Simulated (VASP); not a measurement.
The cell holds one BN (hex) bilayer, with vacuum along c. Ionisation potential and electron affinity count from the cell's own band edges, surface states included.

Here is the system:

```yaml
crystal:
  lattice:
    - [2.50530, 0.00000, 0.00000]
    - [-1.25265, 2.16966, 0.00000]
    - [0.00000, 0.00000, 19.79453]
  atoms:
    - { symbol: B, position: [0.66667, 0.33333, 0.41392] }
    - { symbol: B, position: [0.33333, 0.66667, 0.58608] }
    - { symbol: N, position: [0.33333, 0.66667, 0.41377] }
    - { symbol: N, position: [0.66667, 0.33333, 0.58623] }
```

The numbers are results of PBEsol GGA, VASP's PBE PAW potentials (set 64) (plane waves; VASP), not measurements. Settings: 500 eV cut-off, 12×12×1 Γ-centred mesh, Gaussian smearing of 0.050 eV, potentials B N.

```yaml
energy_to_cut_it_from_the_bulk_per_area: 1.8 meV/Å²
ionisation_potential: 5.94 eV
electron_affinity: 1.50 eV
band gap (on the k-mesh): 4.44 eV
```

The cell is a sheet with vacuum, built from BN (hex). Its layers are held together largely by dispersion, which PBEsol lacks, so the energy to cut it from the bulk comes out far too low.
